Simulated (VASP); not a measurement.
# TiP4W3 in VASP: a series of runs

Runs on TiP4W3. Level: PBE. Tasks: single point.

Program: VASP 6.6.1. These are calculated values, not measurements. Logs are shortened: lines on timing, memory, paths and dates and some standing lists are left out, and cuts for length are marked.

## (1) The cell of the first run

The cell holds a disordered packing, 16 atoms: a = 6.446 Å, b = 6.618 Å, c = 6.488 Å, α = 89.71°, β = 86.85°, γ = 93.52°.

## (2) Single point, PBE

Contents of INCAR:

```
ALGO = Normal
EDIFF = 1E-6
ENCUT = 400
GGA = PE
GGA_COMPAT = F
ISIF = 2
ISMEAR = -1
ISYM = -1
LASPH = T
LCHARG = T
LELF = T
LREAL = Auto
LVHAR = T
LWAVE = F
NBANDS = 88
NELM = 120
PREC = Accurate
SIGMA = 0.05
```

Contents of KPOINTS:

```
explicit points
1
Reciprocal
  0.25000000   0.25000000   0.25000000 1
```

Contents of POSCAR:

```
TiP4W3
1.0
    6.4402430000     -0.2009890000      0.1779060000
   -0.2009890000      6.6150230000      0.0195660000
    0.1779060000      0.0195660000      6.4856700000
Ti P W
2 8 6
Direct
    0.8193348563      0.0509575992      0.5998467971
    0.9553129356     -0.0047770926      0.1300709974
    0.2476404689      0.2955509691      0.1405781553
    0.1421763657      0.9006066741      0.4655025157
    0.5963138577      0.8054203624      0.3823113621
    0.5848681015     -0.0367078520      1.0046172071
    0.6569643576      0.5637243510      0.1256803489
    0.8171873901      0.3015544209      0.3104490741
    0.5957087860      0.3072520619      0.7642572223
    0.2328897530      0.6642582857      0.7787202614
    0.2500799569      0.6897306688      0.1643709910
    0.4727403514      0.4297060861      0.4242547070
    0.6094252107      0.6771628124      0.7694053553
    0.9478645137      0.5566541961      0.5498328962
    0.2934808246      0.0337944184      0.8280467213
    0.9596129375      0.4364877773      0.9542552706
```

Potentials or basis: VASP PAW PBE potentials, release 64 (Ti_sv, P, W_sv).

Command:

```sh
> cat potpaw_PBE.64/Ti_sv/POTCAR potpaw_PBE.64/P/POTCAR potpaw_PBE.64/W_sv/POTCAR > POTCAR
> mpirun -np 1 vasp_std > vasp.out
```

OUTCAR:

```text
EDIFF = 1E-6
   ENCUT = 400
   GGA = PE
   ISIF = 2
   ISMEAR = -1
   ISYM = -1
   LASPH = T
   LREAL = Auto
   NELM = 120
   PREC = Accurate

 ion  position               nearest neighbor table
   1  0.819  0.051  0.600-   4 2.48   9 2.50   8 2.50   5 2.58  13 2.93
   2  0.955  0.995  0.130-   8 2.53   6 2.56   4 2.64   3 2.66  15 2.85  11 2.87  16 3.13
   3  0.248  0.296  0.141-  16 2.50  12 2.54  11 2.61   2 2.66  15 2.69   8 2.93
   4  0.142  0.901  0.466-   1 2.48  11 2.50  14 2.57   2 2.64  10 2.67  15 2.73
   5  0.596  0.805  0.382-   7 2.35  12 2.57   1 2.58  13 2.65   6 2.67  11 2.78  14 3.12
   6  0.585  0.963  0.005-  15 2.32  13 2.45   2 2.56   5 2.67   9 2.75   7 2.83  11 2.87
   7  0.657  0.564  0.126-   5 2.35  12 2.36  16 2.39   8 2.42  13 2.47  11 2.80   6 2.83   9 2.93

   8  0.817  0.302  0.310-   7 2.42  14 2.44   1 2.50  12 2.50   2 2.53  16 2.57   3 2.93
   9  0.596  0.307  0.764-  13 2.44   1 2.50  12 2.53  15 2.59   6 2.75  16 2.80   7 2.93  14 3.00

  10  0.233  0.664  0.779-  13 2.42  16 2.47  15 2.48  14 2.50  11 2.52   4 2.67  12 3.17
  11  0.250  0.690  0.164-   4 2.50  10 2.52   3 2.61   5 2.78   7 2.80  16 2.84   2 2.87   6 2.87
                            12 2.90  15 3.14  14 3.17  13 3.36
  12  0.473  0.430  0.424-   7 2.36   8 2.50   9 2.53   3 2.54   5 2.57  11 2.90  13 2.92  10 3.17
                            14 3.27
  13  0.609  0.677  0.769-  10 2.42   9 2.44   6 2.45   7 2.47   5 2.65  14 2.70  12 2.92   1 2.93
                            16 3.13  15 3.22  11 3.36
  14  0.948  0.557  0.550-   8 2.44  10 2.50   4 2.57  13 2.70  16 2.74   9 3.00   5 3.12  11 3.17
                            12 3.27
  15  0.293  0.034  0.828-   6 2.32  10 2.48   9 2.59   3 2.69   4 2.73   2 2.85  11 3.14  13 3.22

  16  0.960  0.436  0.954-   7 2.39  10 2.47   3 2.50   8 2.57  14 2.74   9 2.80  11 2.84   2 3.13
                            13 3.13

IMPORTANT INFORMATION: All symmetrisations will be switched off!
NOSYMM: (Re-)initialisation of all symmetry stuff for point group C_1.

----------------------------------------------------------------------------------------

                                     Primitive cell

  volume of cell :     275.8296

  direct lattice vectors                    reciprocal lattice vectors
     6.440243000 -0.200989000  0.177906000     0.155539781  0.004738539 -0.004280849
    -0.200989000  6.615023000  0.019566000     0.004738539  0.151316763 -0.000586474
     0.177906000  0.019566000  6.485670000    -0.004280849 -0.000586474  0.154305270

  length of vectors
     6.445834083  6.618104615  6.488139080     0.155670815  0.151392076  0.154365754

  position of ions in fractional coordinates (direct lattice)
     0.819334856  0.050957599  0.599846797
     0.955312936  0.995222907  0.130070997
     0.247640469  0.295550969  0.140578155
     0.142176366  0.900606674  0.465502516
     0.596313858  0.805420362  0.382311362
     0.584868101  0.963292148  0.004617207
[... 8 lines left out ...]
     0.293480825  0.033794418  0.828046721
     0.959612937  0.436487777  0.954255271

  ion indices of the primitive-cell ions
   primitive index   ion index
                 1           1
                 2           2
                 3           3
                 4           4
                 5           5
                 6           6
[... 8 lines left out ...]
                15          15
                16          16

----------------------------------------------------------------------------------------

 KPOINTS: explicit points

Read explicit list of k-points.

 Found      1 k-points:

 Following reciprocal coordinates:
            Coordinates               Weight
  0.250000  0.250000  0.250000      1.000000
   k-points           NKPTS =      1   k-points in BZ     NKDIM =      1   number of bands    NBANDS=     88
   number of dos      NEDOS =    301   number of ions     NIONS =     16
   total plane-waves  NPLWV =  84672
   dimension x,y,z NGX =    42 NGY =   48 NGZ =   42
   dimension x,y,z NGXF=    84 NGYF=   96 NGZF=   84
   ions per type =               2   8   6
   NGX,Y,Z   is equivalent  to a cutoff of  10.83, 12.06, 10.76 a.u.
   NGXF,Y,Z  is equivalent  to a cutoff of  21.66, 24.12, 21.52 a.u.
 SYSTEM =  unknown system
   PREC   = accura    normal or accurate (medium, high low for compatibility)
   ISTART =      0    job   : 0-new  1-cont  2-samecut
   ICHARG =      2    charge: 1-file 2-atom 10-const
   ISPIN  =      1    spin polarized calculation?
   LNONCOLLINEAR =      F non collinear calculations
   LSORBIT =      F    spin-orbit coupling
   LASPH  =      T    aspherical Exc in radial PAW
   ENCUT  =  400.0 eV  29.40 Ry    5.42 a.u.  10.51 10.79 10.58*2*pi/ulx,y,z
   NELM   =    120;   NELMIN=  2; NELMDL= -5     # of ELM steps
   EDIFF  = 0.1E-05   stopping-criterion for ELM
   LREAL  =      T    real-space projection
   EDIFFG = 0.1E-04   stopping-criterion for IOM
   NSW    =      0    number of steps for IOM
   IBRION =     -1    ionic relax: 0-MD 1-quasi-New 2-CG
   NFREE  =      0    steps in history (QN), initial steepest desc. (CG)
   ISIF   =      2    stress and relaxation
   ISYM   =     -1    0-nonsym 1-usesym 2-fastsym
   POTIM  = 0.5000    time-step for ionic-motion
   TEBEG  =    0.0;   TEEND  =   0.0 temperature during run
   PSTRESS=    0.0 pullay stress
   NELECT =     148.0000    total number of electrons
   NUPDOWN=      -1.0000    fix difference up-down
   EMIN   =  10.00;   EMAX   =-10.00  energy-range for DOS
   EFERMI =   0.00;   METHOD = LEGACY
   ISMEAR =    -1;   SIGMA  =   0.05  broadening in eV -4-tet -1-fermi 0-gaus
   EFERMI_NEDOS =   21; number of points for ismear=-14 and -15
   IALGO  =     38    algorithm
   IMIX   =      4    mixing-type and parameters
     AMIX     =   0.40;   BMIX     =  1.00
     AMIX_MAG =   1.60;   BMIX_MAG =  1.00
  volume/ion in A,a.u.               =      17.24       116.34
  Fermi-wavevector in a.u.,A,eV,Ry     =   1.330297  2.513896 24.078078  1.769689
  Thomas-Fermi vector in A             =   2.459394
   LORBIT       =      0    0 simple, 1 ext, 2 COOP (PROOUT), +10 PAW based schemes
   GGA     = PE    functional components
   LHFCALC =     F    Hartree Fock is set to
   AEXX    =    0.0000 exact exchange contribution
   IVDW    =     0    specifies the selected vdW correction
   LEPSILON=     F    determine dielectric tensor
   LRPA    =     F    only Hartree local field effects (RPA)
 non-spin polarized calculation
  energy-cutoff  :      400.00
  volume of cell :      275.83
 maximum number of plane-waves:      5010
 NGX is ok and might be reduce to    42
   NGX = 21   NGY = 21   NGZ = 21

 number of electron     147.9999993 magnetization

 Free energy of the ion-electron system (eV)
  ---------------------------------------------------
  ext. energy  EPLUGINS =         0.00000000
  ---------------------------------------------------
  free energy    TOTEN  =      -137.76560277 eV

  energy without entropy =     -137.73637568  energy(sigma->0) =     -137.75098923

 E-fermi :   8.5342     XC(G=0): -11.5491

 val. band max:        8.3600337011   @ k =   0.2500   0.2500   0.2500
 cond. band min:       8.7067484734   @ k =   0.2500   0.2500   0.2500
 fundamental gap:      0.3467147723
 Fermi energy:         8.5342136460

 k-point     1 :       0.2500    0.2500    0.2500
  band No.  band energies     occupation
      1     -65.7334      2.00000
      2     -65.6596      2.00000
      3     -65.5731      2.00000
      4     -65.5626      2.00000
      5     -65.5396      2.00000
      6     -65.3244      2.00000
[... 78 lines left out ...]
     85      10.3020      0.00000
     86      10.4569      0.00000
 [bands above 86 left out]

------------------------ aborting loop because EDIFF is reached ----------------------------------------

  FORCE on cell =-STRESS in cart. coord.  units (eV):
  Direction    XX          YY          ZZ          XY          YZ          ZX
  --------------------------------------------------------------------------------------
  -------------------------------------------------------------------------------------
  Total      -18.7884784    -16.3357495    -21.2075921     -6.1622707     -4.9099561     -1.3741297
  in kB     -109.1343189    -94.8874553   -123.1859271    -35.7940225    -28.5198572     -7.9817378
  external PRESSURE =    -109.0692338 kB  Pullay stress =       0.0000000 kB

 VOLUME and BASIS-vectors are now :
 -----------------------------------------------------------------------------
  energy-cutoff  :      400.00
  volume of cell :      275.83
      direct lattice vectors                 reciprocal lattice vectors
     6.440243000 -0.200989000  0.177906000     0.155539781  0.004738539 -0.004280849
    -0.200989000  6.615023000  0.019566000     0.004738539  0.151316763 -0.000586474
     0.177906000  0.019566000  6.485670000    -0.004280849 -0.000586474  0.154305270

 POSITION                                       TOTAL-FORCE (eV/Angst)
 -----------------------------------------------------------------------------------
      5.37319      0.18414      4.03717         0.104486     -0.546809      0.021704
      5.97556      6.39396      1.03303        -0.160602     -0.341530     -0.057934
      1.56047      1.90805      0.96158        -0.100946     -0.673257      0.003585
      0.81745      5.93807      3.06201        -0.361710      0.325812     -0.035202
      3.74654      5.21550      2.60139        -0.221404     -0.497124      0.594122
      3.57390      6.25474      0.15285         0.584440      0.005414      0.545650
[... 8 lines left out ...]
      2.03061      0.18077      5.42331        -0.433572      0.564862     -0.209627
      6.26218      2.71318      6.36825        -0.274595     -0.485532     -0.070834
 -----------------------------------------------------------------------------------
    total drift:                                0.001007      0.002565      0.003209

  FREE ENERGIE OF THE ION-ELECTRON SYSTEM (eV)
  ---------------------------------------------------
  free  energy   TOTEN  =      -137.7656027705 eV

  energy  without entropy=     -137.7363756810  energy(sigma->0) =     -137.75098923
```

Wall time 1.9 min (1 thread of Intel Xeon 8259CL, shared host); peak memory 0.27 GiB.

What came out:

```
Free energy   : -137.7656 eV
Pressure      : -10.9 GPa
Largest force : 1.378 eV/Å
```

Forces on the atoms (eV/Å):
```
Ti   0.104 -0.547  0.022
Ti  -0.161 -0.342 -0.058
P   -0.101 -0.673  0.004
P   -0.362  0.326 -0.035
P   -0.221 -0.497  0.594
P    0.584  0.005  0.546
P    0.261  0.717 -0.599
P    0.160 -0.964  0.189
P   -0.060 -0.262 -0.376
P   -0.231  0.182  0.041
W    0.878 -0.063 -0.871
W    0.366  1.195  0.580
W   -0.050  0.740 -0.313
W   -0.459  0.102  0.557
W   -0.434  0.565 -0.210
W   -0.275 -0.486 -0.071
```

Caveat: the atoms stand as in a frame of molecular dynamics; spin-orbit coupling is left out, which moves the levels of the heavy elements.

[end of part 1 of 2]
